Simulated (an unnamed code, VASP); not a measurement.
# AlP: VASP beside the unnamed code, part 2 of 2

One calculation is typed for both programs; each brings its own data sets. How far apart do they land? The cell is taken from a series of runs on this material, whose earlier steps may have relaxed, scaled, displaced or heated it; both programs get it as it stands.

VASP 6.6.1 and the unnamed code.

So far. Step 2 (unnamed code: single point, HSE06): The run ends at a pressure of 0.25 GPa, with forces up to 5.9e-4 eV/Å.

### Step 3. VASP: single point, HSE06

Level of this step: HSE06; plane waves and PAW (P, Al) (VASP).

The same cell, functional, mesh and smearing now go to VASP, with its own data sets.

Lines of VASP's logs that name or quote its potential files are left out.

The run reads the wave functions of an earlier VASP run, which isn't shown here.

INCAR

```
SYSTEM = AlP
PREC = Accurate
ENCUT = 400
EDIFF = 1E-06
NELM = 100
ISMEAR = -1
SIGMA = 0.02
LREAL = .FALSE.
ALGO = Normal
LHFCALC = .TRUE.
AEXX = 0.25
GGA = PE
HFSCREEN = 0.208
LASPH = .TRUE.
NBANDS = 18
PRECFOCK = Fast
LORBIT = 11
LWAVE = .FALSE.
LCHARG = .FALSE.
KPAR = 8
ISIF = 2
```

POSCAR

```
AlP
1.0
    3.8680150000      0.0000000000      0.0000000000
   -1.9340075000      3.3497992522      0.0000000000
    0.0000000000      0.0000000000      9.4746630000
P Al
3 3
Direct
    0.0000000000      0.0000000000      0.7500000000
    0.3333333333      0.6666666667      0.0833333333
    0.6666666667      0.3333333333      0.4166666667
    0.0000000000      0.0000000000      0.0000000000
    0.3333333333      0.6666666667      0.3333333333
    0.6666666667      0.3333333333      0.6666666667
```

KPOINTS

```
Automatic mesh
0
Gamma
6 6 2
0 0 0
```

The projector-augmented-wave data sets are P and Al (PBE family, release 64).

Launch:

```console
$ mpirun -np 8 vasp_std
```

Numbers of over 12 decimals in the logs are rounded to 6 here.

The program printed:

```text
[banner, memory and clock lines left out]
running    8 mpi-ranks, on    1 nodes
 distrk:  each k-point on    1 cores,    8 groups
 distr:  one band on    1 cores,    1 groups

 POSCAR found type information on POSCAR P Al
 POSCAR found :  2 types and       6 ions
|                                                                             |
|           W    W    AA    RRRRR   N    N  II  N    N   GGGG   !!!           |
|           W    W   A  A   R    R  NN   N  II  NN   N  G    G  !!!           |
|           W    W  A    A  R    R  N N  N  II  N N  N  G       !!!           |
|           W WW W  AAAAAA  RRRRR   N  N N  II  N  N N  G  GGG   !            |
|           WW  WW  A    A  R   R   N   NN  II  N   NN  G    G                |
|           W    W  A    A  R    R  N    N  II  N    N   GGGG   !!!           |
|                                                                             |
|     For optimal performance we recommend to set                             |
|       NCORE = 2 up to number-of-cores-per-socket                            |
|     NCORE specifies how many cores store one orbital (NPAR=cpu/NCORE).      |
|     This setting can greatly improve the performance of VASP for DFT.       |
|     The default, NCORE=1 might be grossly inefficient on modern             |
|     multi-core architectures or massively parallel machines. Do your        |
|     Unfortunately you need to use the default for GW and RPA                |
|     calculations (for HF NCORE is supported but not extensively tested      |
|     yet).                                                                   |
|                                                                             |

 LDA part: xc-table for (Slater+PW92), standard interpolation
 found WAVECAR, reading the header
 POSCAR, INCAR and KPOINTS ok, starting setup
 FFT: planning ... GRIDC
 FFT: planning ... GRID_SOFT
 FFT: planning ... GRID
 reading WAVECAR
 the WAVECAR file was read successfully
 initial charge from wavefunction
 entering main loop
       N       E                     dE             d eps       ncg     rms          rms(c)
DAV:   1    -0.359983184620E+02   -0.35998E+02   -0.14817E+00   710   0.623E+00    0.152E+01
DAV:   2    -0.360074447789E+02   -0.91263E-02   -0.25937E-02   632   0.891E-01    0.985E+00
DAV:   3    -0.360058905280E+02    0.15543E-02   -0.81578E-04   614   0.173E-01    0.593E+00
DAV:   4    -0.360052502529E+02    0.64028E-03   -0.15077E-04   596   0.697E-02    0.352E+00
DAV:   5    -0.360050246938E+02    0.22556E-03   -0.58144E-05   602   0.410E-02    0.205E+00
DAV:   6    -0.360049478200E+02    0.76874E-04   -0.19504E-05   654   0.246E-02    0.117E+00
DAV:   7    -0.360049224881E+02    0.25332E-04   -0.61727E-06   598   0.146E-02    0.669E-01
DAV:   8    -0.360049134371E+02    0.90510E-05   -0.19818E-06   424   0.888E-03    0.390E-01
DAV:   9    -0.360049109327E+02    0.25044E-05   -0.10996E-06   318   0.682E-03    0.221E-01
DAV:  10    -0.360049101115E+02    0.82119E-06   -0.54600E-07   316   0.510E-03
   1 F= -.36004910E+02 E0= -.36004910E+02  d E =-.143091E-10
```

Parts of OUTCAR (step 3):

```text
ion  position               nearest neighbor table
   1  0.000  0.000  0.750-   4 2.37   6 2.37   6 2.37   6 2.37
   2  0.333  0.667  0.083-   5 2.37   4 2.37   4 2.37   4 2.37
   3  0.667  0.333  0.417-   6 2.37   5 2.37   5 2.37   5 2.37
   4  0.000  0.000  0.000-   1 2.37   2 2.37   2 2.37   2 2.37
   5  0.333  0.667  0.333-   2 2.37   3 2.37   3 2.37   3 2.37
   6  0.667  0.333  0.667-   3 2.37   1 2.37   1 2.37   1 2.37

  LATTYP: Found a hexagonal cell.
 ALAT       =     3.8680150000
 C/A-ratio  =     2.4494897254

 Subroutine GETGRP returns: Found  6 space group operations
 (whereof  6 operations were pure point group operations)

The static configuration has the point symmetry C_3v.

 Found     14 irreducible k-points:

   k-points           NKPTS =     14   k-points in BZ     NKDIM =     72   number of bands    NBANDS=     18

   dimension x,y,z NGX =    28 NGY =   28 NGZ =   64
   dimension x,y,z NGXF=    56 NGYF=   56 NGZF=  128

   ENCUT  =  400.0 eV  29.40 Ry    5.42 a.u.   6.31  6.31 15.45*2*pi/ulx,y,z

   NELECT =      24.0000    total number of electrons

 k-points in reciprocal lattice and weights: Automatic mesh
   0.00000000  0.00000000  0.00000000       0.014
   0.16666667  0.00000000  0.00000000       0.083
   0.33333333  0.00000000  0.00000000       0.083
   0.50000000  0.00000000  0.00000000       0.042
   0.16666667  0.16666667  0.00000000       0.083
   0.33333333  0.16666667  0.00000000       0.167
   0.33333333  0.33333333  0.00000000       0.028
   0.00000000  0.00000000  0.50000000       0.014
   0.16666667  0.00000000  0.50000000       0.083
[...]
0.33333333  0.16666667  0.50000000       0.167
   0.33333333  0.33333333  0.50000000       0.028

  exchange ACFDT corr.  =         0.00000000  see jH, gK, PRB 81, 115126

 average (electrostatic) potential at core
       1 -79.1093       2 -79.1093       3 -79.1092       4 -71.1880       5 -71.1880
       6 -71.1880

 E-fermi :   4.4870

 k-point     1 :       0.0000    0.0000    0.0000
  band No.  band energies     occupation
    ...
      8       3.3802      2.00000
      9       3.3802      2.00000
     10       4.0524      2.00000
     11       4.0524      2.00000
     12       4.0544      2.00000
     13       7.9356      0.00000
     14       7.9356      0.00000
     15       8.2261      0.00000
     16       9.5349      0.00000
     17       9.5349      0.00000
    ...

 k-point     2 :       0.1667    0.0000    0.0000
  band No.  band energies     occupation
    ...
      8       2.3582      2.00000
      9       2.7098      2.00000
     10       3.3497      2.00000
     11       3.6475      2.00000
     12       3.8043      2.00000
     13       8.2137      0.00000
     14       8.7900      0.00000
     15       8.9137      0.00000
     16       9.5582      0.00000
     17      10.1864      0.00000
    ...

 k-point     3 :       0.3333    0.0000    0.0000
  band No.  band energies     occupation
    ...
      8       1.5354      2.00000
      9       2.0122      2.00000
     10       2.9222      2.00000
     11       3.0214      2.00000
     12       3.0218      2.00000
     13       6.9925      0.00000
     14       8.1841      0.00000
     15       8.3804      0.00000
     16       8.4771      0.00000
     17       9.8848      0.00000
    ...

  Total        0.0597839      0.0597839     -0.0202942     -0.0000000      0.0000000      0.0000000
  in kB        0.7802322      0.7802322     -0.2648569     -0.0000000      0.0000000      0.0000000
  external PRESSURE =       0.4318692 kB  Pullay stress =       0.0000000 kB

  energy-cutoff  :      400.00
  volume of cell :      122.76
      direct lattice vectors                 reciprocal lattice vectors
     3.868015000  0.000000000  0.000000000     0.258530538  0.149262676  0.000000000
    -1.934007500  3.349799252  0.000000000     0.000000000  0.298525352  0.000000000
     0.000000000  0.000000000  9.474663000     0.000000000  0.000000000  0.105544651

 POSITION                                       TOTAL-FORCE (eV/Angst)
 -----------------------------------------------------------------------------------
      0.00000      0.00000      7.10600         0.000000     -0.000000     -0.000557
     -0.00000      2.23320      0.78956         0.000000     -0.000000     -0.000557
      1.93401      1.11660      3.94778        -0.000000      0.000000     -0.000557
      0.00000      0.00000      0.00000         0.000000      0.000000      0.000557
     -0.00000      2.23320      3.15822         0.000000      0.000000      0.000557
      1.93401      1.11660      6.31644         0.000000      0.000000      0.000557
 -----------------------------------------------------------------------------------
    total drift:                                0.000001     -0.000002     -0.000021

  FREE ENERGIE OF THE ION-ELECTRON SYSTEM (eV)
  ---------------------------------------------------
  free  energy   TOTEN  =       -36.0049101115 eV

  energy  without entropy=      -36.0049101115  energy(sigma->0) =      -36.00491011

 total charge
# of ion       s       p       d       tot
------------------------------------------
    1        1.006   1.610   0.000   2.616
    2        1.006   1.610   0.000   2.616
    3        1.006   1.610   0.000   2.616
    4        0.450   0.399   0.000   0.848
    5        0.450   0.399   0.000   0.848
    6        0.450   0.399   0.000   0.848
--------------------------------------------------
tot          4.366   6.027   0.000  10.393

[... 3 further parts left out ...]
```

The run ends at a pressure of 0.04 GPa, with forces up to 5.6e-4 eV/Å.

### Step 4. Comparison

Known differences besides the potentials themselves: exact exchange at q = 0 is treated differently, which shows on coarse meshes; VASP keeps PBE cores, the unnamed code makes them for the functional; the cutoff is 600 eV in the unnamed code and 400 eV in VASP; VASP takes a coarser grid for exact exchange (PRECFOCK = Fast). Total energies have different zeros and are not compared.

The two programs side by side:

```tsv
quantity	unnamed code	VASP	difference
pressure (GPa)	0.25	0.04	+0.20
gap on the k mesh (eV)	2.276	2.277	-0.001
```

A gap on the mesh is an upper bound, since the band edges may lie between its points.

### Step 5. What came out

```yaml
difference_in_gap_on_the_k_mesh_single_point_hse06: -0.0012 eV
```

**Reading.** The difference in gap on the k mesh is -0.0012 eV (single point, HSE06), within the 0.08 eV picked in this series as the mark of a large difference. How closely two codes agree says nothing of how well the functional describes the real material.

[Lines on the potential files, build, host, timing and source positions are cut from VASP's logs without a mark.]

[Logs are printed without paths, hosts, clocks, repeated set-up lines and the standing remarks that a program may print on its own settings, such as how far it seeks lower states.]

[Hosts, paths, dates, database ids (printed as entryN), source tags and the programs' standing remarks are cut or masked in the printed files.]

[VASP runs that did not converge can be left out without a line of their own.]
